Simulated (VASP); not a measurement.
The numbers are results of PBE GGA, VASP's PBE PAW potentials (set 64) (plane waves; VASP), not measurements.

Input for VASP

### INCAR
```
# general
SYSTEM  = SrTiO3 on KTaO3
PREC    = Normal
ENCUT   = 450
LREAL   = Auto
LASPH   = .TRUE.
SYMPREC = 1E-4

# electronic loop
EDIFF   = 1E-6
NELM    = 100
NELMIN  = 4
ALGO    = Normal
LMAXMIX = 6

# smearing
ISMEAR  = 1
SIGMA   = 0.1

# functional
GGA     = PE

# output
LWAVE   = .FALSE.
LCHARG  = .FALSE.
LORBIT  = 11
LVHAR   = .TRUE.

# other
LDIPOL  = .TRUE.
IDIPOL  = 3
DIPOL   = 0.5 0.5 0.5
```

### KPOINTS
```
Automatic mesh
0
Gamma
6 6 1
0 0 0
```

POSCAR:
```
SrTiO3 on KTaO3
1
    3.9050000000     0.0000000000     0.0000000000
    0.0000000000     3.9050000000     0.0000000000
    0.0000000000     0.0000000000    29.0425000000
Ta O K Ti Sr
2 12 2 2 2
Direct
  0.5000000000   0.5000000000   0.2211459938
  0.5000000000   0.5000000000   0.3701362498
  0.0000000000   0.5000000000   0.2096412154
  0.5000000000   0.0000000000   0.2096412154
  0.0000000000   0.5000000000   0.3609440387
  0.5000000000   0.5000000000   0.2843831094
  0.5000000000   0.0000000000   0.3609440387
  0.5000000000   0.5000000000   0.4334789398
  0.5000000000   0.0000000000   0.5738706945
  0.0000000000   0.5000000000   0.5738706945
  0.5000000000   0.0000000000   0.7121117196
  0.0000000000   0.0000000000   0.6426381714
  0.0000000000   0.5000000000   0.7121117196
  0.0000000000   0.0000000000   0.7810214092
  0.0000000000   0.0000000000   0.2922196366
  0.0000000000   0.0000000000   0.4451057406
  1.0000000000   0.0000000000   0.5787473325
  0.0000000000   0.0000000000   0.7150034274
  0.5000000000   0.5000000000   0.6366681921
  0.5000000000   0.5000000000   0.7723494611
```

POTCAR, in this order: Ta O K_sv Ti Sr_sv (PBE.64 set). Program: vasp_std. Read from the step before: WAVECAR.

The run wrote:

File OSZICAR:
```
       N       E                     dE             d eps       ncg     rms          rms(c)
DAV:   1    -0.158637807082E+03   -0.15864E+03   -0.21148E-03  2240   0.339E-01    0.777E-02
DAV:   2    -0.158636627573E+03    0.11795E-02   -0.19855E-03  2204   0.300E-01    0.891E-02
DAV:   3    -0.158636237832E+03    0.38974E-03   -0.50950E-04  2204   0.134E-01    0.689E-02
DAV:   4    -0.158636530580E+03   -0.29275E-03   -0.56842E-04  2084   0.134E-01    0.567E-02
DAV:   5    -0.158636359771E+03    0.17081E-03   -0.56651E-05  1736   0.399E-02    0.541E-02
DAV:   6    -0.158636184891E+03    0.17488E-03   -0.52114E-05  1916   0.479E-02    0.245E-02
DAV:   7    -0.158636177539E+03    0.73527E-05   -0.25160E-05  1820   0.213E-02    0.199E-02
DAV:   8    -0.158636156918E+03    0.20621E-04   -0.67168E-06  1800   0.136E-02    0.739E-03
DAV:   9    -0.158636155617E+03    0.13005E-05   -0.34692E-06  1500   0.104E-02    0.565E-03
DAV:  10    -0.158636154649E+03    0.96798E-06   -0.14804E-06  1196   0.733E-03
   1 F= -.15863615E+03 E0= -.15863684E+03  d E =0.206505E-02
```

### OUTCAR
```
------------------------ aborting loop because EDIFF is reached ----------------------------------------
  FORCE on cell =-STRESS in cart. coord.  units (eV):
  Direction    XX          YY          ZZ          XY          YZ          ZX
  --------------------------------------------------------------------------------------
  Total        1.2205344      1.2205344     -0.8300819      0.0000000      0.0000000      0.0000000
  in kB        4.4155471      4.4155471     -3.0030009      0.0000000      0.0000000      0.0000000
  external PRESSURE =       1.9426978 kB  Pullay stress =       0.0000000 kB
  volume of cell :      442.87
      direct lattice vectors                 reciprocal lattice vectors
     3.905000000  0.000000000  0.000000000     0.256081946  0.000000000  0.000000000
     0.000000000  3.905000000  0.000000000     0.000000000  0.256081946  0.000000000
     0.000000000  0.000000000 29.042500000     0.000000000  0.000000000  0.034432297
 POSITION                                       TOTAL-FORCE (eV/Angst)
 -----------------------------------------------------------------------------------
      1.95250      1.95250      6.42263         0.000000      0.000000     -0.006127
      1.95250      1.95250     10.74968         0.000000      0.000000     -0.016005
      0.00000      1.95250      6.08850         0.000000     -0.000000     -0.011993
      1.95250      0.00000      6.08850         0.000000      0.000000     -0.011993
      0.00000      1.95250     10.48272         0.000000      0.000000     -0.037081
      1.95250      1.95250      8.25920         0.000000      0.000000     -0.018577
      1.95250      0.00000     10.48272         0.000000      0.000000     -0.037081
      1.95250      1.95250     12.58931         0.000000      0.000000      0.074481
      1.95250      0.00000     16.66664        -0.000000      0.000000      0.019454
      0.00000      1.95250     16.66664         0.000000      0.000000      0.019454
      1.95250      0.00000     20.68150         0.000000      0.000000      0.028579
      0.00000      0.00000     18.66382         0.000000      0.000000     -0.030556
      0.00000      1.95250     20.68150        -0.000000      0.000000      0.028579
      0.00000      0.00000     22.68281        -0.000000      0.000000      0.019117
      0.00000      0.00000      8.48679         0.000000      0.000000     -0.009099
      0.00000      0.00000     12.92698         0.000000     -0.000000     -0.026737
      0.00000      0.00000     16.80827         0.000000     -0.000000      0.025107
      0.00000      0.00000     20.76549         0.000000      0.000000     -0.012876
      1.95250      1.95250     18.49044         0.000000     -0.000000      0.050344
      1.95250      1.95250     22.43096        -0.000000      0.000000     -0.046991
 -----------------------------------------------------------------------------------
    total drift:                                0.000000      0.000000     -0.060517
  FREE ENERGIE OF THE ION-ELECTRON SYSTEM (eV)
  ---------------------------------------------------
  free  energy   TOTEN  =      -158.6361546491 eV

  energy  without entropy=     -158.6382197029  energy(sigma->0) =     -158.63684300

 total charge

# of ion       s       p       d       tot
------------------------------------------
    1        0.697   1.113   3.497   5.307
    2        0.711   1.181   3.530   5.422
    3        1.573   3.485   0.000   5.057
    4        1.573   3.485   0.000   5.057
    5        1.572   3.527   0.000   5.098
    6        1.576   3.468   0.000   5.044
    7        1.572   3.527   0.000   5.098
    8        1.578   3.444   0.000   5.022
    9        1.578   3.440   0.000   5.018
   10        1.578   3.440   0.000   5.018
   11        1.576   3.482   0.000   5.058
   12        1.576   3.466   0.000   5.043
   13        1.576   3.482   0.000   5.058
   14        1.572   3.398   0.000   4.970
   15        1.961   5.600   0.044   7.605
   16        1.957   5.582   0.032   7.571
   17        0.555   0.994   2.688   4.238
   18        0.573   1.086   2.692   4.352
   19        1.999   5.790   0.208   7.997
   20        2.002   5.779   0.217   7.998
--------------------------------------------------
tot         29.354  68.769  12.907 111.031
```
(Selected blocks of OUTCAR.)

This is a single-point run: the electronic loop converged, and the ions and cell were held fixed.  At this cut-off the stress carries a Pulay error, which pulls relaxed volumes low.

The cell holds two thin slabs on one in-plane lattice, with vacuum outside them. They aren't bonded to each other: the KO layer that ends KTaO3 lies near z = 12.9 Å and the first TiO2 layer near 16.7 Å, with Ti above K instead of above O. So this is not the epitaxial interface, in which the perovskite stacking runs on through bonds. The KTaO3 slab is also polar, with charged KO and TaO2 layers.
